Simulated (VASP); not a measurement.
VASP input:

**KPOINTS**
```
Automatic mesh
0
Gamma
9 9 5
0 0 0
```

File POSCAR:
```
Gd
1
    1.8513000000    -3.2065450000     0.0000000000
    1.8513000000     3.2065450000     0.0000000000
    0.0000000000     0.0000000000     5.8956000000
Gd
2
Direct
  0.3333330000   0.6666670000   0.2500000000
  0.6666670000   0.3333330000   0.7500000000
```

### INCAR
```
SYSTEM = Gd
PREC = Accurate
ENCUT = 400
EDIFF = 1E-6
NELM = 100
ALGO = Normal
LREAL = .FALSE.
LASPH = .TRUE.
ISMEAR = 1
SIGMA = 0.1
LMAXMIX = 6
LWAVE = .FALSE.
LCHARG = .FALSE.
ISIF = 2
METAGGA = R2SCAN
LEPSILON = .TRUE.
```

POTCAR, in this order: Gd_3 (PBE.64 set). Program: vasp_std.

Does this input run properly? What does VASP do?

There is a fault: LEPSILON was set with a meta-GGA. VASP stops with an error: You have switched on METAGGA and linear-response routines. This combination is currently not supported. If you have selected LEPSILON=.TRUE., you can try using LCALCEPS=.TRUE. instead. In all other cases, VASP will stop. SOOO sorry... ----> I REFUSE TO CONTINUE WITH THIS SICK JOB ... BYE!!! <----

### standard output
```
 POSCAR found type information on POSCAR Gd
 POSCAR found :  1 types and       2 ions
 Reading from existing POTCAR
 Reading from existing POTCAR

 -----------------------------------------------------------------------------
|                                                                             |
|               ----> ADVICE to this user running VASP <----                  |
|                                                                             |
|     You enforced a specific xc type in the INCAR file but a different       |
|     type was found in the POTCAR file.                                      |
|     I HOPE YOU KNOW WHAT YOU ARE DOING!                                     |
|                                                                             |
 -----------------------------------------------------------------------------

 LDA part: xc-table for (None), standard interpolation
 POSCAR, INCAR and KPOINTS ok, starting setup
 WAVECAR not read
 entering main loop
       N       E                     dE             d eps       ncg     rms          rms(c)
DAV:   1    -0.180485389469E+02   -0.18049E+02   -0.80836E+03   936   0.104E+03
DAV:   2    -0.620016273257E+02   -0.43953E+02   -0.42794E+02  1031   0.217E+02
DAV:   3    -0.637262536250E+02   -0.17246E+01   -0.16452E+01  1262   0.269E+01
DAV:   4    -0.637772791996E+02   -0.51026E-01   -0.50878E-01  1421   0.435E+00
DAV:   5    -0.637799861116E+02   -0.27069E-02   -0.26997E-02  1455   0.539E-01    0.251E+01
DAV:   6    -0.611482323090E+02    0.26318E+01   -0.72197E-01  1056   0.766E+00    0.145E+01
DAV:   7    -0.611726871051E+02   -0.24455E-01   -0.99953E-02  1648   0.252E+00    0.105E+00
DAV:   8    -0.611743990197E+02   -0.17119E-02   -0.39156E-03  1252   0.442E-01    0.419E-01
DAV:   9    -0.611746848173E+02   -0.28580E-03   -0.66660E-04  1312   0.216E-01    0.665E-02
DAV:  10    -0.611746701564E+02    0.14661E-04   -0.49480E-05  1396   0.468E-02    0.486E-02
DAV:  11    -0.611746694622E+02    0.69417E-06   -0.78273E-06  1314   0.260E-02
   1 F= -.61174669E+02 E0= -.61175225E+02  d E =0.166571E-02

 -----------------------------------------------------------------------------
|                                                                             |
|     EEEEEEE  RRRRRR   RRRRRR   OOOOOOO  RRRRRR      ###     ###     ###     |
|     E        R     R  R     R  O     O  R     R     ###     ###     ###     |
|     E        R     R  R     R  O     O  R     R     ###     ###     ###     |
|     EEEEE    RRRRRR   RRRRRR   O     O  RRRRRR       #       #       #      |
|     E        R   R    R   R    O     O  R   R                               |
|     E        R    R   R    R   O     O  R    R      ###     ###     ###     |
|     EEEEEEE  R     R  R     R  OOOOOOO  R     R     ###     ###     ###     |
|                                                                             |
|     You have switched on METAGGA and linear-response routines. This         |
|     combination is currently not supported. If you have selected            |
|     LEPSILON=.TRUE., you can try using LCALCEPS=.TRUE. instead. In all      |
|     other cases, VASP will stop. SOOO sorry...                              |
|                                                                             |
|       ---->  I REFUSE TO CONTINUE WITH THIS SICK JOB ... BYE!!! <----       |
|                                                                             |
 -----------------------------------------------------------------------------
```

To mend it, drop LEPSILON: hcp Gd is a metal, so it has no finite static dielectric constant to compute. For an insulator, use a GGA with LEPSILON, or finite fields (LCALCEPS) with the meta-GGA. The plain static run on this cell (PBE GGA, plane waves, VASP's PBE PAW potentials (set 64)) converges, and its OSZICAR ends with
```
   1 F= -.91366176E+01 E0= -.91380531E+01  d E =0.430651E-02
```

The compound is Gd in the hcp structure. The cell was not relaxed at this level. The 4f electrons are frozen in the core of the lanthanide potential, so the 4f levels and their magnetism are missing. Both runs are without spin polarisation, though Gd is ferromagnetic at low temperature.
